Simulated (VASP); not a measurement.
Calculation: LDA (Ceperley-Alder, Perdew-Zunger), VASP's LDA PAW potentials (set 64) (plane waves; VASP 6.6.1).

Input for VASP

### POSCAR
```
SnO
1
    3.7253924794     0.0000000000     0.0000000000
    0.0000000000     3.7253924794     0.0000000000
    0.0000000000     0.0000000000     4.4667965552
Sn O
2 2
Direct
  0.5000000000   0.0000000000   0.7412369762
  0.0000000000   0.5000000000   0.2587630238
  0.5000000000   0.5000000000   0.0000000000
  0.0000000000   0.0000000000   0.0000000000
```

### INCAR
```
ALGO = Normal
EDIFF = 1E-7
ENCUT = 520
ISIF = 2
ISMEAR = 0
LASPH = .True.
LCHARG = .False.
LMAXMIX = 4
LORBIT = 11
LREAL = .False.
LWAVE = .True.
NELM = 100
PREC = Accurate
SIGMA = 0.05
SYSTEM = SnO
```

KPOINTS_OPT:
```
k-points along high-symmetry lines
11
Line-mode
Reciprocal
  0.000000   0.000000   0.000000 ! GAMMA
  0.000000   0.500000   0.000000 ! X

  0.000000   0.500000   0.000000 ! X
  0.500000   0.500000   0.000000 ! M

  0.500000   0.500000   0.000000 ! M
  0.000000   0.000000   0.000000 ! GAMMA

  0.000000   0.000000   0.000000 ! GAMMA
  0.000000   0.000000   0.500000 ! Z

  0.000000   0.000000   0.500000 ! Z
  0.000000   0.500000   0.500000 ! R

  0.000000   0.500000   0.500000 ! R
  0.500000   0.500000   0.500000 ! A

  0.500000   0.500000   0.500000 ! A
  0.000000   0.000000   0.500000 ! Z

  0.000000   0.500000   0.000000 ! X
  0.000000   0.500000   0.500000 ! R

  0.500000   0.500000   0.000000 ! M
  0.500000   0.500000   0.500000 ! A
```

### KPOINTS
```
Automatic mesh
0
gamma
 9 9 8
```

POTCAR, in this order: Sn_d O (LDA.64 set). Program: vasp_std.

Output of the run:

### OSZICAR
```
       N       E                     dE             d eps       ncg     rms          rms(c)
DAV:   1     0.399533310498E+03    0.39953E+03   -0.20910E+04  3640   0.267E+03
DAV:   2     0.238459057147E+02   -0.37569E+03   -0.36897E+03  3888   0.584E+02
DAV:   3    -0.272372533918E+02   -0.51083E+02   -0.50701E+02  4312   0.192E+02
DAV:   4    -0.291109520237E+02   -0.18737E+01   -0.18711E+01  4120   0.406E+01
DAV:   5    -0.291619625172E+02   -0.51010E-01   -0.51005E-01  4656   0.689E+00    0.114E+01
DAV:   6    -0.257719381317E+02    0.33900E+01   -0.21621E+01  6112   0.521E+01    0.479E+00
DAV:   7    -0.257421349128E+02    0.29803E-01   -0.20148E+00  4080   0.969E+00    0.249E+00
DAV:   8    -0.257162287878E+02    0.25906E-01   -0.52333E-01  5472   0.539E+00    0.977E-01
DAV:   9    -0.256932993921E+02    0.22929E-01   -0.14274E-01  5632   0.406E+00    0.224E-01
DAV:  10    -0.256945356623E+02   -0.12363E-02   -0.15435E-02  5288   0.118E+00    0.170E-01
DAV:  11    -0.256938391971E+02    0.69647E-03   -0.36456E-03  5632   0.645E-01    0.222E-02
DAV:  12    -0.256938854934E+02   -0.46296E-04   -0.49765E-04  3816   0.139E-01    0.290E-02
DAV:  13    -0.256938804135E+02    0.50799E-05   -0.35351E-05  5704   0.707E-02    0.266E-03
DAV:  14    -0.256938804858E+02   -0.72268E-07   -0.24947E-06  4040   0.132E-02    0.233E-03
DAV:  15    -0.256938803669E+02    0.11890E-06   -0.65775E-07  4160   0.636E-03    0.112E-03
DAV:  16    -0.256938803681E+02   -0.12878E-08   -0.69916E-08  2128   0.241E-03
   1 F= -.25693880E+02 E0= -.25693414E+02  d E =-.932699E-03
       N       E                     dE             ncg
       N       E                     dE             ncg
```

**OUTCAR**
```
------------------------ aborting loop because EDIFF is reached ----------------------------------------
  FORCE on cell =-STRESS in cart. coord.  units (eV):
  Direction    XX          YY          ZZ          XY          YZ          ZX
  --------------------------------------------------------------------------------------
  Total        1.1643245      1.1643245      1.1495880      0.0000000      0.0000000      0.0000000
  in kB       30.0915374     30.0915374     29.7106774      0.0000000      0.0000000      0.0000000
  external PRESSURE =      29.9645840 kB  Pullay stress =       0.0000000 kB
  volume of cell :       61.99
      direct lattice vectors                 reciprocal lattice vectors
     3.725392479  0.000000000  0.000000000     0.268428093  0.000000000  0.000000000
     0.000000000  3.725392479  0.000000000     0.000000000  0.268428093  0.000000000
     0.000000000  0.000000000  4.466796555     0.000000000  0.000000000  0.223874087
 POSITION                                       TOTAL-FORCE (eV/Angst)
 -----------------------------------------------------------------------------------
      1.86270      0.00000      3.31095         0.000000      0.000000     -0.002380
      0.00000      1.86270      1.15584        -0.000000      0.000000      0.002380
      1.86270      1.86270      0.00000        -0.000000     -0.000000      0.000000
      0.00000      0.00000      0.00000        -0.000000      0.000000      0.000000
 -----------------------------------------------------------------------------------
    total drift:                                0.000000      0.000000      0.000000
  FREE ENERGIE OF THE ION-ELECTRON SYSTEM (eV)
  ---------------------------------------------------
  free  energy   TOTEN  =       -25.6938803681 eV

  energy  without entropy=      -25.6929476696  energy(sigma->0) =      -25.69341402

 total charge

# of ion       s       p       d       tot
------------------------------------------
    1        1.237   0.881  10.105  12.223
    2        1.237   0.881  10.105  12.223
    3        1.567   3.441   0.000   5.009
    4        1.567   3.441   0.000   5.009
--------------------------------------------------
tot          5.610   8.644  20.211  34.465
```
(Selected blocks of OUTCAR.)

File OUTCAR:
```
 val. band max:        8.4469435079   @ k =   0.1111   0.0000   0.1250

 cond. band min:       8.4583175626   @ k =   0.0000   0.0000   0.1250


 Fermi energy:         8.4471089697

 k-point     1 :       0.0000    0.0000    0.0000
  band No.  band energies     occupation
      1     -13.7222      2.00000
      2     -13.2356      2.00000
      3     -13.2356      2.00000
      4     -13.1966      2.00000
      5     -13.1705      2.00000
      6     -13.1565      2.00000
      7     -13.0694      2.00000
      8     -13.0587      2.00000
      9     -13.0456      2.00000
     10     -13.0456      2.00000
     11     -12.1423      2.00000
     12      -8.9762      2.00000
     13       0.5075      2.00000
     14       0.9589      2.00000
     15       1.6509      2.00000
     16       1.6509      2.00000
     17       4.6648      2.00000
     18       5.0521      2.00000
     19       5.0521      2.00000
     20       8.4957      0.16931
     21      11.0754      0.00000
     22      12.6986      0.00000
     23      12.6986      0.00000
     24      13.7566      0.00000

 k-point     2 :       0.1111    0.0000    0.0000
  band No.  band energies     occupation
      1     -13.7138      2.00000
      2     -13.2334      2.00000
      3     -13.2296      2.00000
      4     -13.1956      2.00000
      5     -13.1631      2.00000
      6     -13.1562      2.00000
      7     -13.1340      2.00000
      8     -13.0643      2.00000
      9     -13.0510      2.00000
     10     -13.0489      2.00000
     11     -12.0007      2.00000
     12      -9.0499      2.00000
     13       0.4124      2.00000
     14       1.0161      2.00000
     15       1.7405      2.00000
     16       1.7516      2.00000
     17       4.4755      2.00000
     18       4.9023      2.00000
     19       4.9305      2.00000
     20       8.5024      0.11781
     21      11.4358      0.00000
     22      11.7710      0.00000
     23      12.7859      0.00000
     24      14.0630      0.00000
...
```

Unless said otherwise, spin-orbit coupling is left out, though it shifts the bands of the heavy elements here.

The compound is SnO in the litharge structure. This cell is one point of a volume scan, at 0.94 of the reference volume.
